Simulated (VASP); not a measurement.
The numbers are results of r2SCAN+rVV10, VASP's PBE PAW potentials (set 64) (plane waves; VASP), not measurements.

VASP input:

### INCAR
```
SYSTEM=KTaO3
PREC=Accurate; ENCUT=520; LREAL=.FALSE.
LASPH=.TRUE.
EDIFF=1E-6; NELM=100; ALGO=Normal
LMAXMIX=6; LMIXTAU=.TRUE.
ISMEAR=0; SIGMA=0.05
METAGGA=R2SCAN; LUSE_VDW=.TRUE.; BPARAM=11.95
CPARAM=0.0093
IBRION=2; NSW=60; ISIF=3
EDIFFG=-0.02
LWAVE=.FALSE.; LCHARG=.FALSE.
```

KPOINTS:
```
Automatic mesh
0
Gamma
5 5 5
0 0 0
```

POSCAR:
```
KTaO3
1
    3.9900000000     0.0000000000     0.0000000000
    0.0000000000     3.9900000000     0.0000000000
    0.0000000000     0.0000000000     3.9900000000
K Ta O
1 1 3
Direct
  0.0000000000   0.0000000000   0.0000000000
  0.5000000000   0.5000000000   0.5000000000
  0.5000000000   0.0000000000   0.5000000000
  0.0000000000   0.5000000000   0.5000000000
  0.5000000000   0.5000000000   0.0000000000
```

POTCAR, in this order: K_sv Ta_pv O (PBE.64 set). Program: vasp_std.

What VASP printed:

OSZICAR:
```
       N       E                     dE             d eps       ncg     rms          rms(c)
DAV:   1     0.278075395610E+03    0.27808E+03   -0.22188E+04   460   0.173E+03
DAV:   2    -0.889675909952E+02   -0.36704E+03   -0.36082E+03   588   0.464E+02
DAV:   3    -0.105597615654E+03   -0.16630E+02   -0.16594E+02   586   0.968E+01
DAV:   4    -0.106095104759E+03   -0.49749E+00   -0.49715E+00   802   0.141E+01
DAV:   5    -0.106098629047E+03   -0.35243E-02   -0.35242E-02   579   0.119E+00    0.367E+01
DAV:   6    -0.871900773284E+02    0.18909E+02   -0.28605E+01   601   0.444E+01    0.141E+01
DAV:   7    -0.857884029552E+02    0.14017E+01   -0.18947E+00   672   0.121E+01    0.723E+00
DAV:   8    -0.897237420565E+02   -0.39353E+01   -0.10790E+00   716   0.105E+01    0.962E-01
DAV:   9    -0.858625902765E+02    0.38612E+01   -0.69244E-01   628   0.768E+00    0.461E-01
DAV:  10    -0.860952608811E+02   -0.23267E+00   -0.64817E-02   675   0.213E+00    0.357E-01
DAV:  11    -0.860767053481E+02    0.18556E-01   -0.13117E-03   596   0.338E-01    0.327E-01
DAV:  12    -0.861911695291E+02   -0.11446E+00   -0.34116E-02   530   0.196E+00    0.662E-02
DAV:  13    -0.861966762031E+02   -0.55067E-02   -0.31367E-03   698   0.537E-01    0.699E-02
DAV:  14    -0.861968445497E+02   -0.16835E-03   -0.68844E-04   559   0.274E-01    0.120E-01
DAV:  15    -0.861971982027E+02   -0.35365E-03   -0.26803E-04   657   0.144E-01    0.558E-02
DAV:  16    -0.861972592640E+02   -0.61061E-04   -0.18904E-04   826   0.118E-01    0.159E-02
DAV:  17    -0.861973178193E+02   -0.58555E-04   -0.84236E-05   537   0.950E-02    0.186E-02
DAV:  18    -0.861973784097E+02   -0.60590E-04   -0.51524E-05   558   0.753E-02    0.775E-03
DAV:  19    -0.861973782330E+02    0.17668E-06   -0.59979E-06   579   0.237E-02
   1 F= -.86197378E+02 E0= -.86197378E+02  d E =-.861974E+02
       N       E                     dE             d eps       ncg     rms          rms(c)
DAV:   1    -0.862000430631E+02   -0.26647E-02   -0.86244E-02   502   0.292E+00    0.500E-01
DAV:   2    -0.861977146362E+02    0.23284E-02   -0.76667E-03   509   0.671E-01    0.246E-01
DAV:   3    -0.861972526676E+02    0.46197E-03   -0.82548E-04   576   0.292E-01    0.574E-02
DAV:   4    -0.861972331439E+02    0.19524E-04   -0.20303E-04   686   0.122E-01    0.262E-02
DAV:   5    -0.861972374389E+02   -0.42949E-05   -0.26757E-05   604   0.562E-02    0.153E-02
DAV:   6    -0.861972326065E+02    0.48324E-05   -0.41485E-05   704   0.662E-02    0.736E-03
DAV:   7    -0.861972571961E+02   -0.24590E-04   -0.19372E-05   530   0.444E-02    0.343E-03
DAV:   8    -0.861972577778E+02   -0.58174E-06   -0.17365E-06   392   0.141E-02
   2 F= -.86197258E+02 E0= -.86197258E+02  d E =0.120455E-03
       N       E                     dE             d eps       ncg     rms          rms(c)
DAV:   1    -0.861984575655E+02   -0.12004E-02   -0.30787E-02   502   0.175E+00    0.298E-01
DAV:   2    -0.861976478846E+02    0.80968E-03   -0.27283E-03   531   0.402E-01    0.147E-01
DAV:   3    -0.861974833283E+02    0.16456E-03   -0.29496E-04   583   0.175E-01    0.344E-02
DAV:   4    -0.861974728514E+02    0.10477E-04   -0.72875E-05   686   0.727E-02    0.157E-02
DAV:   5    -0.861974690694E+02    0.37820E-05   -0.94497E-06   604   0.338E-02    0.921E-03
DAV:   6    -0.861974629843E+02    0.60852E-05   -0.15069E-05   683   0.401E-02    0.441E-03
DAV:   7    -0.861974716160E+02   -0.86317E-05   -0.70365E-06   516   0.270E-02    0.206E-03
DAV:   8    -0.861974718239E+02   -0.20787E-06   -0.62352E-07   328   0.853E-03
   3 F= -.86197472E+02 E0= -.86197472E+02  d E =-.935909E-04
```

### OUTCAR
```
------------------------ aborting loop because EDIFF is reached ----------------------------------------
  FORCE on cell =-STRESS in cart. coord.  units (eV):
  Direction    XX          YY          ZZ          XY          YZ          ZX
  --------------------------------------------------------------------------------------
  Total        0.0016179      0.0016179      0.0016179      0.0000000      0.0000000     -0.0000000
  in kB        0.0408686      0.0408686      0.0408686      0.0000000      0.0000000     -0.0000000
  external PRESSURE =       0.0408686 kB  Pullay stress =       0.0000000 kB
  volume of cell :       63.43
      direct lattice vectors                 reciprocal lattice vectors
     3.988009471  0.000000000 -0.000000000     0.250751661 -0.000000000 -0.000000000
     0.000000000  3.988009471 -0.000000000    -0.000000000  0.250751661 -0.000000000
     0.000000000  0.000000000  3.988009471     0.000000000  0.000000000  0.250751661
 POSITION                                       TOTAL-FORCE (eV/Angst)
 -----------------------------------------------------------------------------------
      0.00000      0.00000      0.00000        -0.000000     -0.000000      0.000000
      1.99400      1.99400      1.99400        -0.000000     -0.000000      0.000000
      1.99400      0.00000      1.99400         0.000000      0.000000      0.000000
      0.00000      1.99400      1.99400         0.000000      0.000000      0.000000
      1.99400      1.99400     -0.00000         0.000000      0.000000      0.000000
 -----------------------------------------------------------------------------------
    total drift:                                0.000000      0.000000     -0.000000
  FREE ENERGIE OF THE ION-ELECTRON SYSTEM (eV)
  ---------------------------------------------------
  free  energy   TOTEN  =       -86.1974718239 eV

  energy  without entropy=      -86.1974718239  energy(sigma->0) =      -86.19747182

 reached required accuracy - stopping structural energy minimisation
```
(Selected blocks of OUTCAR.)

File CONTCAR:
```
KTaO3
   1.00000000000000
     3.9880094711044412    0.0000000000000000   -0.0000000000000000
     0.0000000000000000    3.9880094711044412   -0.0000000000000000
     0.0000000000000000    0.0000000000000000    3.9880094711044412
  K               Ta              O
     1     1     3
Direct
     0.0000000000000000    0.0000000000000000    0.0000000000000000
     0.5000000000000000    0.5000000000000000    0.5000000000000000
     0.5000000000000000    0.0000000000000000    0.5000000000000000
     0.0000000000000000    0.5000000000000000    0.5000000000000000
     0.5000000000000000    0.5000000000000000    0.0000000000000000
```

The compound is KTaO3 in the cubic perovskite structure. This run relaxes it. Symmetry was kept, so distortions that lower it aren't found. The start is an ideal cubic cell with a = 3.99 Å.
